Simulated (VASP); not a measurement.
Write the native input for VASP 6.6.1 that does the following.

| Quantity | Value |
| --- | --- |
| Task | relaxation of cell and atoms |
| Functional | PBEsol |
| Potentials or basis | VASP PAW PBE potentials, release 64 (Al, Ru_pv) |
| Cutoff | 600 eV |
| k mesh | 6 × 6 × 6 |
| Occupations | fermi-dirac, width 0.03 eV |
| Spin | no spin polarisation |
| Dipole correction | no |
| Further INCAR settings | ALGO = Normal; EDIFF = 1e-06; IBRION = 2; EDIFFG = -0.01; NSW = 100; ISIF = 3 |

The structure of Al2Ru lies in POSCAR:

```
Al2Ru
1.0
    4.3521966500      0.0000000000      0.0000000000
    0.0000000000      4.3521966500      0.0000000000
    0.0000000000      0.0000000000      4.3521966500
Al Ru
4 2
Direct
    0.2500000000      0.2500000000      0.7500000000
    0.7500000000      0.2500000000      0.2500000000
    0.2500000000      0.7500000000      0.2500000000
    0.7500000000      0.7500000000      0.7500000000
    0.5000000000      0.5000000000      0.5000000000
    0.0000000000      0.0000000000      0.0000000000
```

The input as run:

INCAR

```
SYSTEM = Al2Ru
  PREC = Accurate
  ENCUT = 600
  EDIFF = 1E-6
  ISMEAR = -1
  SIGMA = 0.03
  LREAL = .FALSE.
  LASPH = .TRUE.
  NELM = 60
  ALGO = Normal
  ISIF = 3
  LWAVE = .FALSE.
  LCHARG = .FALSE.
  GGA = PS
  IBRION = 2
  NSW = 100
  EDIFFG = -0.01
```

KPOINTS

```
regular mesh
0
G
  6 6 6
  0 0 0
```

Potentials or basis: VASP PAW PBE potentials, release 64 (Al, Ru_pv).

Command:

```bash
$ cat potpaw_PBE.64/Al/POTCAR potpaw_PBE.64/Ru_pv/POTCAR > POTCAR
$ mpirun -np 1 vasp_std > vasp.out
```

Results of the run:

- Relaxed volume: 24.77 Å³/atom
- Relaxed cell: a = 5.297 Å, b = 5.297 Å, c = 5.297 Å, α = 90.00°, β = 90.00°, γ = 90.00°
- Space group after relaxing (to 0.1 Å): Pn-3m (No. 224)
- Energy gained by relaxing: 2481.5 meV/atom
- Ionic steps: 5
- Pressure after relaxing: 0.0 GPa
- Band gap on the k mesh: zero (bands 20 and 21 overlap by 1.34 eV)

Caveat: the volume moved by over 15 % at a fixed basis, so the end points are rough; the highest band is partly filled, so the run has too few bands; the PAW data sets were made with another functional, which shifts forces and pressure a little.

Wall time 5.2 min on 1 thread of Intel Xeon 8259CL, with other jobs on the host, peak memory 0.23 GiB.
